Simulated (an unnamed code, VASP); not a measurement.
CuF: VASP beside the unnamed code

```
CELL_PARAMETERS angstrom
2.73846 0.00000 0.00000
0.00000 2.73846 0.00000
0.00000 0.00000 2.73846
ATOMIC_POSITIONS crystal
Cu 0.00000 0.00000 0.00000
F 0.50000 0.50000 0.50000
```

Alike in both runs: task single point; functional PBE; k mesh 6 × 6 × 6; occupations gaussian, width 0.001 eV; no spin polarisation.

```csv
,VASP,unnamed code
version,VASP 6.6.1,unnamed code
potentials or method,"VASP PAW PBE potentials, release 64 (Cu, F)",plane waves
plane-wave cutoff (eV),520,420
valence electrons in the cell,18,26
```

|  | VASP | unnamed code | unnamed code less VASP |
| --- | --- | --- | --- |
| pressure (GPa) | 6.5 | 6.7 | +0.15 |

The two sets of potentials don't hold the same shells in valence.

Caveats: the k mesh is coarse (spacing up to 0.38 Å⁻¹), so the values aren't converged; the run has no spin polarisation.

Cost of the runs:

|  | VASP | unnamed code |
| --- | --- | --- |
| wall time | not given | 1.8 s |
| run on | 1 core | 4 threads |
| processor | Intel Xeon 6975P-C (Granite Rapids) | not recorded |
| launch command | `mpirun -np 1 vasp_std > vasp.out` | `dft run input.yaml --threads 4 --pin off --max-ram 3686MiB --backend cpu --events-out ev --progress --plain --runs-dir out` |

Each time is that of a single run on a host shared with other jobs, which can slow it. A time includes anything else that the run computed. The unnamed code was a development build. These times show the scale of the cost.
